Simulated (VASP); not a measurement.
Computed with PBEsol GGA, VASP's PBE PAW potentials (set 64) (plane waves; VASP 6.6.1).

VASP ran on this input.

File KPOINTS:
```
kpoints
0
Gamma
 8 8 8
0 0 0
```

POSCAR:
```
SrSe
1
    0.0000000000     3.1019171538     3.1019171538
    3.1019171538     0.0000000000     3.1019171538
    3.1019171538     3.1019171538     0.0000000000
Sr Se
1 1
Direct
  0.0000000000   0.0000000000   0.0000000000
  0.5000000000   0.5000000000   0.5000000000
```

INCAR:
```
ALGO = Normal
EDIFF = 1E-7
ENCUT = 400
GGA = PS
ISIF = 2
ISMEAR = -5
LASPH = T
LCHARG = T
LMAXMIX = 4
LORBIT = 11
LREAL = F
LWAVE = F
NEDOS = 601
NELM = 100
PREC = Accurate
SYSTEM = SrSe
```

POTCAR, in this order: Sr_sv Se (PBE.64 set). Program: vasp_std.

**Question.** What does the run give for the energy per atom (σ→0), band gap (on the k-mesh)?

**Answer.** 
The energy per atom (σ→0) is -4.916 eV/atom and the band gap (on the k-mesh) comes out as 2.02 eV.

### OSZICAR
```
...
DAV:   7    -0.983717589666E+01    0.91084E-02   -0.29249E-01  1032   0.340E+00    0.166E+00
DAV:   8    -0.983129751447E+01    0.58784E-02   -0.44041E-02   836   0.108E+00    0.361E-01
DAV:   9    -0.983145663215E+01   -0.15912E-03   -0.13376E-03   880   0.264E-01    0.123E-01
DAV:  10    -0.983158857588E+01   -0.13194E-03   -0.10425E-04   812   0.811E-02    0.127E-02
DAV:  11    -0.983159686824E+01   -0.82924E-05   -0.12495E-05  1072   0.219E-02    0.164E-02
DAV:  12    -0.983159777228E+01   -0.90404E-06   -0.15556E-06   820   0.882E-03    0.479E-03
DAV:  13    -0.983159775169E+01    0.20587E-07   -0.82854E-08   680   0.228E-03
   1 F= -.98315978E+01 E0= -.98315978E+01  d E =0.000000E+00
```

The compound is SrSe in the rock salt structure. It was relaxed first.
